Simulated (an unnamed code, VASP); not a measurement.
**ZnS: VASP beside the unnamed code**

One calculation is typed for both programs; each brings its own data sets. How far apart do they land? The cell is taken from a series of runs on this material, whose earlier steps may have relaxed, scaled, displaced or heated it; both programs get it as it stands.

Method: plane waves, with VASP 6.6.1 beside it; LDA, in the unnamed code.

### 1. The starting structure

Symmetry: F-43m, No. 216, cubic system. The conventional cell has a = 5.297 Å, b = 5.297 Å, c = 5.297 Å, α = 90.00°, β = 90.00°, γ = 90.00°. Nearest to S lie 4 Zn at 2.29 Å. Nearest to Zn lie 4 S at 2.29 Å. Farther neighbours and most contacts between anions are not listed.

### 2. VASP: relaxation of cell and atoms, LDA

The relaxed volume is the usual yardstick between codes: in a stiff, nearly cubic crystal its relative difference is about their pressure difference at one cell divided by the bulk modulus.

Lines of VASP's logs that name or quote its potential files are left out.

File INCAR:

```
SYSTEM = ZnS
PREC = Accurate
ENCUT = 500
EDIFF = 1E-07
NELM = 120
ISMEAR = 0
SIGMA = 0.01
LREAL = .FALSE.
ALGO = Normal
GGA = CA
NBANDS = 44
LORBIT = 11
LWAVE = .FALSE.
LCHARG = .FALSE.
ISIF = 3
IBRION = 2
NSW = 80
EDIFFG = -0.005
LASPH = .TRUE.
GGA_COMPAT = .FALSE.
NELMIN = 4
EFERMI = MIDGAP
KPAR = 2
```

File POSCAR:

```
ZnS
1.0
    5.2966000000      0.0000000000      0.0000000000
    0.0000000000      5.2966000000      0.0000000000
    0.0000000000      0.0000000000      5.2966000000
S Zn
4 4
Direct
    0.2500000000      0.2500000000      0.2500000000
    0.7500000000      0.7500000000      0.2500000000
    0.7500000000      0.2500000000      0.7500000000
    0.2500000000      0.7500000000      0.7500000000
    0.0000000000      0.0000000000      0.0000000000
    0.5000000000      0.5000000000      0.0000000000
    0.5000000000      0.0000000000      0.5000000000
    0.0000000000      0.5000000000      0.5000000000
```

File KPOINTS:

```
Automatic mesh
0
Gamma
6 6 6
0 0 0
```

The projector-augmented-wave data sets are S and Zn (LDA family, release 64).

Command:

```
$ mpirun -np 2 vasp_std
```

Numbers of over 12 decimals in the logs are rounded to 6 here.

Output:

```text
[banner, memory and clock lines left out]
running    2 mpi-ranks, on    1 nodes
 distrk:  each k-point on    1 cores,    2 groups
 distr:  one band on    1 cores,    1 groups

 POSCAR found type information on POSCAR S Zn
 POSCAR found :  2 types and       8 ions
 LDA part: xc-table for (Slater(with rela. corr.)+CA(PZ))
 , standard interpolation
 POSCAR, INCAR and KPOINTS ok, starting setup
 FFT: planning ... GRIDC
 FFT: planning ... GRID_SOFT
 FFT: planning ... GRID
 WAVECAR not read
 entering main loop
       N       E                     dE             d eps       ncg     rms          rms(c)
DAV:   1     0.589772114747E+03    0.58977E+03   -0.33046E+04  1760   0.196E+03
DAV:   2     0.470466330800E+02   -0.54273E+03   -0.52640E+03  1768   0.448E+02
DAV:   3    -0.307770425165E+02   -0.77824E+02   -0.75903E+02  1948   0.158E+02
DAV:   4    -0.345240143757E+02   -0.37470E+01   -0.37340E+01  2128   0.342E+01
DAV:   5    -0.345824259880E+02   -0.58412E-01   -0.58362E-01  2088   0.453E+00    0.155E+01
DAV:   6    -0.328480839245E+02    0.17343E+01   -0.39850E+00  2488   0.456E+01    0.116E+01
DAV:   7    -0.328943965283E+02   -0.46313E-01   -0.42662E+00  1904   0.853E+00    0.482E+00
DAV:   8    -0.328335076735E+02    0.60889E-01   -0.24926E-01  2208   0.455E+00    0.171E+00
DAV:   9    -0.328311832450E+02    0.23244E-02   -0.58780E-02  2236   0.261E+00    0.406E-01
DAV:  10    -0.328313389553E+02   -0.15571E-03   -0.23311E-03  2156   0.453E-01    0.244E-01
DAV:  11    -0.328313845483E+02   -0.45593E-04   -0.30317E-04  1992   0.115E-01    0.987E-02
DAV:  12    -0.328313704884E+02    0.14060E-04   -0.36798E-05  2192   0.541E-02    0.162E-02
DAV:  13    -0.328313705043E+02   -0.15953E-07   -0.57865E-06  2244   0.268E-02    0.668E-03
DAV:  14    -0.328313705410E+02   -0.36646E-07   -0.86020E-07  1916   0.774E-03
   1 F= -.32831371E+02 E0= -.32831371E+02  d E =-.328314E+02
 curvature:   0.00 expect dE= 0.000E+00 dE for cont linesearch  0.000E+00
 trial: gam= 0.00000 g(F)=  0.217E-56 g(S)=  0.994E-03 ort = 0.000E+00 (trialstep = 0.100E+01)
 search vector abs. value=  0.994E-03
 bond charge predicted
       N       E                     dE             d eps       ncg     rms          rms(c)
DAV:   1    -0.328454522333E+02   -0.14082E-01   -0.19318E-01  2228   0.609E+00    0.865E-01
DAV:   2    -0.328334879832E+02    0.11964E-01   -0.47753E-02  2116   0.392E+00    0.332E-01
DAV:   3    -0.328320920014E+02    0.13960E-02   -0.18763E-03  1848   0.226E-01    0.160E-01
DAV:   4    -0.328317111479E+02    0.38085E-03   -0.20124E-04  2208   0.111E-01    0.810E-02
DAV:   5    -0.328316473061E+02    0.63842E-04   -0.57612E-05  2544   0.110E-01    0.895E-03
DAV:   6    -0.328316498235E+02   -0.25173E-05   -0.48083E-05  1884   0.620E-02    0.867E-03
DAV:   7    -0.328316504347E+02   -0.61126E-06   -0.11820E-05  2184   0.320E-02    0.104E-02
DAV:   8    -0.328316495951E+02    0.83966E-06   -0.40718E-06  2172   0.233E-02    0.930E-04
DAV:   9    -0.328316495991E+02   -0.40545E-08   -0.72391E-08  1024   0.243E-03
   2 F= -.32831650E+02 E0= -.32831650E+02  d E =-.279058E-03
 trial-energy change:   -0.000279  1 .order   -0.000260   -0.000994    0.000475
 step:   0.6937(harm=  0.6768)  dis= 0.00000  next Energy=   -32.831722 (dE=-0.351E-03)
 bond charge predicted
       N       E                     dE             d eps       ncg     rms          rms(c)
DAV:   1    -0.328330173056E+02   -0.13677E-02   -0.18066E-02  2220   0.185E+00    0.266E-01
DAV:   2    -0.328318893729E+02    0.11279E-02   -0.45536E-03  2048   0.124E+00    0.102E-01
DAV:   3    -0.328317594449E+02    0.12993E-03   -0.20164E-04  1832   0.761E-02    0.485E-02
DAV:   4    -0.328317247505E+02    0.34694E-04   -0.19561E-05  2196   0.365E-02    0.259E-02
DAV:   5    -0.328317181346E+02    0.66159E-05   -0.53829E-06  2544   0.342E-02    0.276E-03
DAV:   6    -0.328317183793E+02   -0.24476E-06   -0.44806E-06  1876   0.184E-02    0.261E-03
DAV:   7    -0.328317184390E+02   -0.59691E-07   -0.11641E-06  2128   0.923E-03    0.328E-03
DAV:   8    -0.328317183480E+02    0.91028E-07   -0.37120E-07  1352   0.685E-03
   3 F= -.32831718E+02 E0= -.32831718E+02  d E =-.347807E-03
 curvature:  -0.34 expect dE=-0.181E-06 dE for cont linesearch -0.181E-06
 trial: gam= 0.00000 g(F)=  0.295E-57 g(S)=  0.536E-06 ort =-0.231E-04 (trialstep = 0.939E+00)
 search vector abs. value=  0.536E-06
 reached required accuracy - stopping structural energy minimisation
```

Parts of OUTCAR (step 2):

```text
ion  position               nearest neighbor table
   1  0.250  0.250  0.250-   5 2.29   6 2.29   7 2.29   8 2.29
   2  0.750  0.750  0.250-   5 2.29   6 2.29   7 2.29   8 2.29
   3  0.750  0.250  0.750-   5 2.29   6 2.29   7 2.29   8 2.29
   4  0.250  0.750  0.750-   5 2.29   6 2.29   7 2.29   8 2.29
   5  0.000  0.000  0.000-   1 2.29   2 2.29   3 2.29   4 2.29
   6  0.500  0.500  0.000-   1 2.29   2 2.29   3 2.29   4 2.29
   7  0.500  0.000  0.500-   1 2.29   2 2.29   3 2.29   4 2.29
   8  0.000  0.500  0.500-   1 2.29   2 2.29   3 2.29   4 2.29

  LATTYP: Found a simple cubic cell.
 ALAT       =     5.2966000000

 Subroutine GETGRP returns: Found 24 space group operations
 (whereof 24 operations were pure point group operations)

The static configuration has the point symmetry T_d .

 Found     20 irreducible k-points:

   k-points           NKPTS =     20   k-points in BZ     NKDIM =     20   number of bands    NBANDS=     44

   dimension x,y,z NGX =    40 NGY =   40 NGZ =   40
   dimension x,y,z NGXF=    80 NGYF=   80 NGZF=   80

   ENCUT  =  500.0 eV  36.75 Ry    6.06 a.u.   9.66  9.66  9.66*2*pi/ulx,y,z

   NELECT =      72.0000    total number of electrons

 k-points in reciprocal lattice and weights: Automatic mesh
   0.00000000  0.00000000  0.00000000       0.005
   0.16666667  0.00000000  0.00000000       0.028
   0.33333333  0.00000000  0.00000000       0.028
   0.50000000  0.00000000  0.00000000       0.014
   0.16666667  0.16666667  0.00000000       0.056
   0.33333333  0.16666667  0.00000000       0.111
   0.50000000  0.16666667  0.00000000       0.056
   0.33333333  0.33333333  0.00000000       0.056
   0.50000000  0.33333333  0.00000000       0.056
[...]
0.50000000  0.50000000  0.33333333       0.028
   0.50000000  0.50000000  0.50000000       0.005

 average (electrostatic) potential at core
       1 -88.7787       2 -88.7787       3 -88.7787       4 -88.7787       5 -37.0670
       6 -37.0670       7 -37.0670       8 -37.0670

 E-fermi :   3.5583

 k-point     1 :       0.0000    0.0000    0.0000
  band No.  band energies     occupation
    ...
     32       0.0219      2.00000
     33       0.0219      2.00000
     34       2.4846      2.00000
     35       2.4846      2.00000
     36       2.4846      2.00000
     37       4.6320      0.00000
     38       5.5479      0.00000
     39       5.5479      0.00000
     40       5.5479      0.00000
     41       6.3714      0.00000
    ...

 k-point     2 :       0.1667    0.0000    0.0000
  band No.  band energies     occupation
    ...
     32       0.1592      2.00000
     33       0.1592      2.00000
     34       1.8726      2.00000
     35       2.2633      2.00000
     36       2.2633      2.00000
     37       5.3045      0.00000
     38       5.6877      0.00000
     39       5.9931      0.00000
     40       5.9931      0.00000
     41       6.5137      0.00000
    ...

 k-point     3 :       0.3333    0.0000    0.0000
  band No.  band energies     occupation
    ...
     32       0.5429      2.00000
     33       0.5429      2.00000
     34       0.8275      2.00000
     35       1.7282      2.00000
     36       1.7282      2.00000
     37       6.0924      0.00000
     38       6.4011      0.00000
     39       6.8722      0.00000
     40       7.0990      0.00000
     41       7.0990      0.00000
    ...

  Total       -0.0054428     -0.0054428     -0.0054428     -0.0000000     -0.0000000     -0.0000000
  in kB       -0.0585151     -0.0585151     -0.0585151     -0.0000000     -0.0000000     -0.0000000
  external PRESSURE =      -0.0585151 kB  Pullay stress =       0.0000000 kB

  energy-cutoff  :      500.00
  volume of cell :      149.03
      direct lattice vectors                 reciprocal lattice vectors
     5.301792853  0.000000000 -0.000000000     0.188615442 -0.000000000 -0.000000000
     0.000000000  5.301792853 -0.000000000    -0.000000000  0.188615442  0.000000000
     0.000000000 -0.000000000  5.301792853     0.000000000  0.000000000  0.188615442

 POSITION                                       TOTAL-FORCE (eV/Angst)
 -----------------------------------------------------------------------------------
      1.32545      1.32545      1.32545        -0.000000      0.000000     -0.000000
      3.97634      3.97634      1.32545        -0.000000      0.000000     -0.000000
      3.97634      1.32545      3.97634         0.000000      0.000000     -0.000000
      1.32545      3.97634      3.97634        -0.000000      0.000000     -0.000000
      0.00000      0.00000     -0.00000         0.000000     -0.000000      0.000000
      2.65090      2.65090     -0.00000        -0.000000      0.000000      0.000000
      2.65090     -0.00000      2.65090         0.000000      0.000000      0.000000
      0.00000      2.65090      2.65090        -0.000000     -0.000000     -0.000000
 -----------------------------------------------------------------------------------
    total drift:                               -0.000000     -0.000000     -0.000000

  FREE ENERGIE OF THE ION-ELECTRON SYSTEM (eV)
  ---------------------------------------------------
  free  energy   TOTEN  =       -32.8317183480 eV

  energy  without entropy=      -32.8317183480  energy(sigma->0) =      -32.83171835

 reached required accuracy - stopping structural energy minimisation

 total charge
# of ion       s       p       d       tot
------------------------------------------
    1        1.312   2.442   0.000   3.754
    2        1.312   2.442   0.000   3.754
    3        1.312   2.442   0.000   3.754
    4        1.312   2.442   0.000   3.754
    5        0.550   0.539   9.804  10.893
    6        0.550   0.539   9.804  10.893
    7        0.550   0.539   9.804  10.893
    8        0.550   0.539   9.804  10.893
--------------------------------------------------
tot          7.448  11.923  39.218  58.588

[... 3 further parts left out ...]
```

(Part 1 of 2 ends here.)

[Lines on the potential files, build, host, timing and source positions are cut from VASP's logs without a mark.]

[Logs are printed without paths, hosts, clocks, repeated set-up lines and the standing remarks that a program may print on its own settings, such as how far it seeks lower states.]

[Hosts, paths, dates, database ids (printed as entryN), source tags and the programs' standing remarks are cut or masked in the printed files.]

[VASP runs that did not converge can be left out without a line of their own.]
